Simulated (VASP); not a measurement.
# Rb3SF (antiperovskite type (invented)) in VASP: further runs, part 2 of 2

VASP 6.6.1. Earlier steps stand in the parts before.

**3. Single point, PBE (strain trig of -0.005)**

INCAR reads:

```
ALGO = Normal
EDIFF = 1E-6
ENCUT = 520
GGA = PE
ISIF = 2
ISMEAR = 0
LASPH = T
LCHARG = F
LREAL = F
LWAVE = F
NBANDS = 28
NELM = 60
PREC = Accurate
SIGMA = 0.01
```

KPOINTS reads:

```
k-points
0
Gamma
  4 4 4
```

POSCAR reads:

```
Rb3SF
1.0
    6.2745637537     -0.0313728188     -0.0313728188
   -0.0313728188      6.2745637537     -0.0313728188
   -0.0313728188     -0.0313728188      6.2745637537
F S Rb
1 1 3
Direct
    0.0000000000      0.0000000000      0.0000000000
    0.5000000000      0.5000000000      0.5000000000
    0.5000000000      0.5000000000      0.0000000000
    0.5000000000      0.0000000000      0.5000000000
    0.0000000000      0.5000000000      0.5000000000
```

Potentials or basis: VASP PAW PBE potentials, release 64 (F, S, Rb_sv).

Launch:

```console
> cat potpaw_PBE.64/F/POTCAR potpaw_PBE.64/S/POTCAR potpaw_PBE.64/Rb_sv/POTCAR > POTCAR
> mpirun -np 1 vasp_std > vasp.out
```

OUTCAR:

```text
EDIFF = 1E-6
   ENCUT = 520
   GGA = PE
   ISIF = 2
   ISMEAR = 0
   LASPH = T
   LREAL = F
   NELM = 60
   PREC = Accurate

 ion  position               nearest neighbor table
   1  0.000  0.000  0.000-
   2  0.500  0.500  0.500-   4 3.14   5 3.14   4 3.14   5 3.14   3 3.14   3 3.14
   3  0.500  0.500  0.000-   2 3.14   2 3.14   5 4.41   4 4.41   4 4.41   5 4.41   4 4.46   4 4.46
                             5 4.46   5 4.46
   4  0.500  0.000  0.500-   2 3.14   2 3.14   3 4.41   3 4.41   5 4.41   5 4.41   5 4.46   3 4.46
                             5 4.46   3 4.46
   5  0.000  0.500  0.500-   2 3.14   2 3.14   3 4.41   3 4.41   4 4.41   4 4.41   3 4.46   4 4.46
                             4 4.46   3 4.46

  LATTYP: Found a trigonal (rhomboedric) cell.
 ALAT       =     6.2747206158
 COS(alpha) =    -0.0099745013

  Lattice vectors:

 A1 = (   6.2745637537,  -0.0313728188,  -0.0313728188)
 A2 = (  -0.0313728188,   6.2745637537,  -0.0313728188)
 A3 = (  -0.0313728188,  -0.0313728188,   6.2745637537)

Analysis of symmetry for initial positions (statically):
[... 166 lines left out ...]
  energy without entropy =      -15.12774022  energy(sigma->0) =      -15.12774022

 E-fermi :  -1.0123     XC(G=0):  -5.8668

 val. band max:       -1.1138662648   @ k =   0.0000   0.0000   0.0000
 cond. band min:       0.3478119236   @ k =   0.0000   0.0000   0.0000
 fundamental gap:      1.4616781885
 Fermi energy:        -1.0123085780

 k-point     1 :       0.0000    0.0000    0.0000
  band No.  band energies     occupation
      1     -27.8942      2.00000
      2     -27.8697      2.00000
      3     -27.8697      2.00000
      4     -20.3538      2.00000
      5     -12.1576      2.00000
      6     -12.1576      2.00000
[... 392 lines left out ...]
     27       3.4763      0.00000
     28       4.8249      0.00000

------------------------ aborting loop because EDIFF is reached ----------------------------------------

  FORCE on cell =-STRESS in cart. coord.  units (eV):
  Direction    XX          YY          ZZ          XY          YZ          ZX
  --------------------------------------------------------------------------------------
  -------------------------------------------------------------------------------------
  Total       -0.0120498     -0.0120498     -0.0120498      0.0364301      0.0364301      0.0364301
  in kB       -0.0781581     -0.0781581     -0.0781581      0.2362941      0.2362941      0.2362941
  external PRESSURE =      -0.0781581 kB  Pullay stress =       0.0000000 kB

 VOLUME and BASIS-vectors are now :
 -----------------------------------------------------------------------------
  energy-cutoff  :      520.00
  volume of cell :      247.01
      direct lattice vectors                 reciprocal lattice vectors
     6.274563754 -0.031372819 -0.031372819     0.159381639  0.000800913  0.000800913
    -0.031372819  6.274563754 -0.031372819     0.000800913  0.159381639  0.000800913
    -0.031372819 -0.031372819  6.274563754     0.000800913  0.000800913  0.159381639

 POSITION                                       TOTAL-FORCE (eV/Angst)
 -----------------------------------------------------------------------------------
      0.00000      0.00000      0.00000         0.000000     -0.000000     -0.000000
      3.10591      3.10591      3.10591        -0.000000      0.000000      0.000000
      3.12160      3.12160     -0.03137        -0.000000     -0.000000     -0.000000
      3.12160     -0.03137      3.12160         0.000000      0.000000     -0.000000
     -0.03137      3.12160      3.12160        -0.000000     -0.000000     -0.000000
 -----------------------------------------------------------------------------------
    total drift:                                0.000000      0.000000     -0.000000

  FREE ENERGIE OF THE ION-ELECTRON SYSTEM (eV)
  ---------------------------------------------------
  free  energy   TOTEN  =       -15.1277402206 eV

  energy  without entropy=      -15.1277402206  energy(sigma->0) =      -15.12774022
```

OSZICAR:

```text
N       E                     dE             d eps       ncg     rms          rms(c)
DAV:   1     0.278211116098E+03    0.27821E+03   -0.16217E+04   728   0.116E+03
DAV:   2     0.928140890228E+01   -0.26893E+03   -0.26325E+03  1028   0.244E+02
DAV:   3    -0.192658372602E+02   -0.28547E+02   -0.28484E+02  1020   0.787E+01
DAV:   4    -0.198743066233E+02   -0.60847E+00   -0.60795E+00   964   0.126E+01
DAV:   5    -0.199015466302E+02   -0.27240E-01   -0.27239E-01  1112   0.197E+00    0.934E+00
DAV:   6    -0.156090082933E+02    0.42925E+01   -0.13591E+01   772   0.118E+01    0.613E+00
DAV:   7    -0.152040054250E+02    0.40500E+00   -0.14141E+00   940   0.478E+00    0.388E+00
DAV:   8    -0.150999795935E+02    0.10403E+00   -0.28624E-01   932   0.229E+00    0.131E+00
DAV:   9    -0.151129330907E+02   -0.12953E-01   -0.55727E-02   828   0.127E+00    0.429E-01
DAV:  10    -0.151260103693E+02   -0.13077E-01   -0.22926E-02   816   0.650E-01    0.297E-01
DAV:  11    -0.151273231374E+02   -0.13128E-02   -0.41095E-03   944   0.277E-01    0.598E-02
DAV:  12    -0.151275671016E+02   -0.24396E-03   -0.37839E-04   988   0.778E-02    0.486E-02
DAV:  13    -0.151277995099E+02   -0.23241E-03   -0.48755E-04   824   0.973E-02    0.503E-02
DAV:  14    -0.151277379015E+02    0.61608E-04   -0.21379E-04   972   0.517E-02    0.728E-03
DAV:  15    -0.151277395238E+02   -0.16223E-05   -0.15633E-05   900   0.133E-02    0.410E-03
DAV:  16    -0.151277402206E+02   -0.69678E-06   -0.21956E-06   720   0.638E-03
   1 F= -.15127740E+02 E0= -.15127740E+02  d E =-.250731E-48
```

It took 39 s on 1 thread of Intel Xeon 6975P-C (Granite Rapids), shared host; peak memory 0.35 GiB.

Results:

| Property | Result |
| --- | --- |
| Free energy | -15.1277 eV |
| Pressure | 0.0 GPa |
| Band gap on the k mesh | 1.46 eV |

Levels at points of the mesh, in eV from the valence-band top:
| k point | band 18 | band 19 | band 20 | band 21 | band 22 | band 23 |
| --- | --- | --- | --- | --- | --- | --- |
| (0.00, 0.00, 0.00) | 0.00 | 0.00 | 0.00 | 1.46 | 3.77 | 3.77 |
| (0.50, 0.00, 0.00) | -0.82 | -0.08 | -0.08 | 2.66 | 2.85 | 4.53 |
| (0.50, 0.50, 0.00) | -0.81 | -0.80 | -0.16 | 3.66 | 3.67 | 3.72 |
| (0.50, 0.50, 0.50) | -0.94 | -0.94 | -0.94 | 3.86 | 4.40 | 4.40 |

Caveat: the cell differs from its parent crystal (strain trig of -0.005).

**4. Single point, r2SCAN**

POSCAR, as its differences from that of step 3:

```diff
@@ -2,5 +2,5 @@
 1.0
-    6.2745637537     -0.0313728188     -0.0313728188
-   -0.0313728188      6.2745637537     -0.0313728188
-   -0.0313728188     -0.0313728188      6.2745637537
+    6.2745637537      0.0000000000      0.0000000000
+    0.0000000000      6.2745637537      0.0000000000
+    0.0000000000      0.0000000000      6.2745637537
 F S Rb
```

INCAR.step1 reads:

```
SYSTEM = Rb3SF
ALGO = Normal
EDIFF = 1E-4
ENCUT = 520
GGA = PE
ISMEAR = 0
LASPH = .TRUE.
LCHARG = .FALSE.
LREAL = .FALSE.
LWAVE = .TRUE.
NBANDS = 28
NELM = 60
PREC = Accurate
SIGMA = 0.01
```

INCAR.step2 reads:

```
SYSTEM = Rb3SF
ALGO = Normal
EDIFF = 1E-7
ENCUT = 520
ISIF = 2
ISMEAR = 0
ISTART = 1
LASPH = .TRUE.
LCHARG = .TRUE.
LELF = .TRUE.
LMIXTAU = .TRUE.
LREAL = .FALSE.
LVHAR = .TRUE.
LWAVE = .FALSE.
METAGGA = R2SCAN
NBANDS = 28
NELM = 60
PREC = Accurate
SIGMA = 0.01
```

KPOINTS reads:

```
k-points
0
G
  6 6 6
  0 0 0
```

Potentials or basis: VASP PAW PBE potentials, release 64 (F, S, Rb_sv).

Launch:

```console
> cat potpaw_PBE.64/F/POTCAR potpaw_PBE.64/S/POTCAR potpaw_PBE.64/Rb_sv/POTCAR > POTCAR
> cp INCAR.step1 INCAR
> mpirun -np 1 vasp_std > vasp.out
> cp INCAR.step2 INCAR
> mpirun -np 1 vasp_std > vasp.out
```

OUTCAR:

```text
SYSTEM = Rb3SF
   EDIFF = 1E-7
   ENCUT = 520
   ISIF = 2
   ISMEAR = 0
   ISTART = 1
   LASPH = .TRUE.
   LREAL = .FALSE.
   METAGGA = R2SCAN
   NELM = 60
   PREC = Accurate

 ion  position               nearest neighbor table
   1  0.000  0.000  0.000-
   2  0.500  0.500  0.500-   3 3.14   4 3.14   5 3.14   3 3.14   4 3.14   5 3.14
   3  0.500  0.500  0.000-   2 3.14   2 3.14   5 4.44   4 4.44   4 4.44   5 4.44   4 4.44   4 4.44
[... 822 lines left out ...]
  --------------------------------------------------------------------------------------
  -------------------------------------------------------------------------------------
  Total       -0.1579272     -0.1579272     -0.1579272     -0.0000000      0.0000000     -0.0000000
  in kB       -1.0242758     -1.0242758     -1.0242758     -0.0000000      0.0000000     -0.0000000
  external PRESSURE =      -1.0242758 kB  Pullay stress =       0.0000000 kB

 VOLUME and BASIS-vectors are now :
 -----------------------------------------------------------------------------
  energy-cutoff  :      520.00
  volume of cell :      247.03
      direct lattice vectors                 reciprocal lattice vectors
     6.274563754  0.000000000  0.000000000     0.159373630  0.000000000  0.000000000
     0.000000000  6.274563754  0.000000000     0.000000000  0.159373630  0.000000000
     0.000000000  0.000000000  6.274563754     0.000000000  0.000000000  0.159373630

 POSITION                                       TOTAL-FORCE (eV/Angst)
 -----------------------------------------------------------------------------------
      0.00000      0.00000      0.00000         0.000000      0.000000      0.000000
      3.13728      3.13728      3.13728         0.000000      0.000000      0.000000
      3.13728      3.13728      0.00000         0.000000      0.000000      0.000000
      3.13728      0.00000      3.13728         0.000000      0.000000      0.000000
      0.00000      3.13728      3.13728         0.000000      0.000000      0.000000
 -----------------------------------------------------------------------------------
    total drift:                                0.000000      0.000000     -0.000000

  FREE ENERGIE OF THE ION-ELECTRON SYSTEM (eV)
  ---------------------------------------------------
  free  energy   TOTEN  =       -59.8768787864 eV

  energy  without entropy=      -59.8768787864  energy(sigma->0) =      -59.87687879
```

OUTCAR.step1:

```text
SYSTEM = Rb3SF
   EDIFF = 1E-4
   ENCUT = 520
   GGA = PE
   ISMEAR = 0
[... 849 lines left out ...]
      3.13728      3.13728      3.13728         0.000000      0.000000      0.000000
      3.13728      3.13728      0.00000         0.000000      0.000000      0.000000
      3.13728      0.00000      3.13728         0.000000      0.000000      0.000000
      0.00000      3.13728      3.13728         0.000000      0.000000      0.000000
 -----------------------------------------------------------------------------------
    total drift:                                0.000000      0.000000     -0.000000

  FREE ENERGIE OF THE ION-ELECTRON SYSTEM (eV)
  ---------------------------------------------------
  free  energy   TOTEN  =       -15.1292243181 eV

  energy  without entropy=      -15.1292243181  energy(sigma->0) =      -15.12922432
```

OSZICAR.step1:

```text
N       E                     dE             d eps       ncg     rms          rms(c)
DAV:   1     0.281894563043E+03    0.28189E+03   -0.16119E+04  1120   0.116E+03
DAV:   2     0.871571051138E+01   -0.27318E+03   -0.26673E+03  1572   0.250E+02
DAV:   3    -0.192544775683E+02   -0.27970E+02   -0.27904E+02  1548   0.788E+01
DAV:   4    -0.198762478422E+02   -0.62177E+00   -0.62111E+00  1500   0.122E+01
DAV:   5    -0.199020146790E+02   -0.25767E-01   -0.25766E-01  1656   0.192E+00    0.934E+00
DAV:   6    -0.156089635264E+02    0.42931E+01   -0.13571E+01  1216   0.118E+01    0.614E+00
DAV:   7    -0.152063201984E+02    0.40264E+00   -0.14223E+00  1500   0.480E+00    0.390E+00
DAV:   8    -0.151014001273E+02    0.10492E+00   -0.25724E-01  1368   0.226E+00    0.130E+00
DAV:   9    -0.151140656185E+02   -0.12665E-01   -0.53054E-02  1216   0.125E+00    0.429E-01
DAV:  10    -0.151288706384E+02   -0.14805E-01   -0.25802E-02  1176   0.700E-01    0.267E-01
DAV:  11    -0.151288253913E+02    0.45247E-04   -0.40035E-03  1480   0.245E-01    0.524E-02
DAV:  12    -0.151290911272E+02   -0.26574E-03   -0.67416E-04  1128   0.100E-01    0.309E-02
DAV:  13    -0.151292591871E+02   -0.16806E-03   -0.58664E-04  1172   0.101E-01    0.480E-02
DAV:  14    -0.151292243181E+02    0.34869E-04   -0.15006E-04  1304   0.456E-02
   1 F= -.15129224E+02 E0= -.15129224E+02  d E =-.179014E-19
```

It took 4.3 min on 1 thread of Intel Xeon 6975P-C (Granite Rapids), shared host; peak memory 0.44 GiB.

Results:

```
Free energy            : -59.8769 eV
Pressure               : -0.1 GPa
Band gap on the k mesh : 1.89 eV
```

Levels at points of the mesh, in eV from the valence-band top:
```
           k point  band 16  band 17  band 18  band 19  band 20  band 21  band 22  band 23  band 24  band 25
(0.00, 0.00, 0.00)    -1.10    -1.10     0.00     0.00     0.00     1.89     4.20     4.20     4.75     4.75
(0.50, 0.00, 0.00)    -1.10    -1.10    -0.80    -0.08    -0.08     3.11     3.24     4.99     5.08     5.10
(0.50, 0.50, 0.00)    -1.16    -1.10    -0.83    -0.83    -0.15     4.02     4.11     4.11     4.79     5.52
(0.50, 0.50, 0.50)    -1.11    -1.11    -0.93    -0.93    -0.93     4.31     4.88     4.88     4.88     4.99
```

Caveat: the PAW data sets were made with another functional, which shifts forces and pressure a little. A k mesh can miss the band edges.

**5. Relaxation of cell and atoms, PBE**

This run uses another cell than the first one, of 60.69 Å³/atom.

INCAR reads:

```
SYSTEM = Rb3SF
PREC     = Accurate       ! precision mode
ENCUT    = 600            ! plane-wave cutoff, eV
EDIFF    = 1E-7           ! SCF threshold, eV
ISMEAR   = 0              ! smearing method
SIGMA    = 0.02           ! smearing width, eV
LREAL    = .FALSE.        ! projectors in reciprocal space
LASPH    = .TRUE.         ! aspherical terms in the spheres
NELM     = 60             ! most SCF steps
ALGO     = Normal         ! electronic algorithm
ISIF     = 3              ! what is computed and relaxed
LWAVE    = .FALSE.        ! write WAVECAR
LCHARG   = .FALSE.        ! write CHGCAR
GGA      = PE             ! functional
IBRION   = 2              ! ionic algorithm
NSW      = 100            ! ionic steps
EDIFFG   = -0.005         ! ionic threshold
```

KPOINTS reads:

```
Automatic mesh
0
G
  4 4 4
  0 0 0
```

POSCAR, as its differences from that of step 4:

```diff
@@ -2,5 +2,5 @@
 1.0
-    6.2745637537      0.0000000000      0.0000000000
-    0.0000000000      6.2745637537      0.0000000000
-    0.0000000000      0.0000000000      6.2745637537
+    6.7200000000      0.0000000000      0.0000000000
+    0.0000000000      6.7200000000      0.0000000000
+    0.0000000000      0.0000000000      6.7200000000
 F S Rb
```

Launch:

```console
> cat potpaw_PBE.64/F/POTCAR potpaw_PBE.64/S/POTCAR potpaw_PBE.64/Rb_sv/POTCAR > POTCAR
> mpirun -np 1 vasp_std > vasp.out
```

Run time: 3.5 min. Hardware: 1 thread of Intel Xeon 6975P-C (Granite Rapids), shared host; peak memory 0.48 GiB.

Results (log left out):

* Free energy: -15.1420 eV
* Relaxed volume: 49.38 Å³/atom
* Relaxed cell: a = 6.273 Å, b = 6.273 Å, c = 6.273 Å, α = 90.00°, β = 90.00°, γ = 90.00°
* Space group after relaxing (to 0.1 Å): Pm-3m (No. 221)
* Energy gained by relaxing: 59.2 meV/atom
* Ionic steps: 5
* Pressure after relaxing: 0.0 GPa
* Band gap on the k mesh: 1.46 eV

Step by step:
| step | energy change (eV) | largest force (eV/Å) | pressure (GPa) | volume (Å³) |
| --- | --- | --- | --- | --- |
| 1 | 0.0000 | 0.0000 | -1.39 | 303.46 |
| 2 | -0.1717 | 0.0000 | -1.03 | 281.00 |
| 3 | -0.2899 | 0.0000 | -0.28 | 253.69 |
| 4 | -0.2957 | 0.0000 | 0.06 | 245.41 |
| 5 | -0.2960 | 0.0000 | 0.00 | 246.88 |

Final structure:
```yaml
crystal:
  lattice:
    - [6.27325, 0.00000, 0.00000]
    - [0.00000, 6.27325, 0.00000]
    - [0.00000, 0.00000, 6.27325]
  atoms:
    - { symbol: F, position: [0.00000, 0.00000, 0.00000] }
    - { symbol: S, position: [0.50000, 0.50000, 0.50000] }
    - { symbol: Rb, position: [0.50000, 0.50000, 0.00000] }
    - { symbol: Rb, position: [0.50000, 0.00000, 0.50000] }
    - { symbol: Rb, position: [0.00000, 0.50000, 0.50000] }
```

Levels at points of the mesh, in eV from the valence-band top:
```tsv
k point	band 17	band 18	band 19	band 20	band 21	band 22	band 23	band 24
(0.00, 0.00, 0.00)	-0.93	0.00	0.00	0.00	1.46	3.77	3.77	4.30
(0.50, 0.00, 0.00)	-0.93	-0.82	-0.08	-0.08	2.66	2.85	4.54	4.66
(0.50, 0.50, 0.00)	-0.94	-0.81	-0.81	-0.16	3.66	3.69	3.69	4.20
(0.50, 0.50, 0.50)	-0.96	-0.95	-0.95	-0.95	3.86	4.44	4.44	4.44
```

Caveat: the volume moved by over 15 % at a fixed basis, so the end points are rough.

**6. The runs side by side**

```csv
task,level,cell,k mesh,cutoff (eV),smearing,gap on the mesh (eV),pressure (GPa)
single point,PBE,"a = 6.275 Å, 5 atoms",4 × 4 × 4,520,gaussian 0.02 eV,1.46,0.0
single point,PBE,"a = 6.275 Å, angles 90.6°, 5 atoms",4 × 4 × 4,520,gaussian 0.01 eV,1.46,0.0
single point,r2SCAN,"a = 6.275 Å, 5 atoms",6 × 6 × 6,520,gaussian 0.01 eV,1.89,-0.1
relaxation of cell and atoms,PBE,"relaxed from a = 6.720 Å, 5 atoms",4 × 4 × 4,600,gaussian 0.02 eV,1.46,0.0
```

Alike in all rows: potentials or basis VASP PAW PBE potentials, release 64 (F, S, Rb_sv); no spin polarisation.

Caveats: the PAW data sets were made with another functional, which shifts forces and pressure a little (at least some runs); the volume moved by over 15 % at a fixed basis, so the end points are rough (at least some runs).

Total energies depend on the potentials used, so only differences within one code and one set of settings carry meaning.
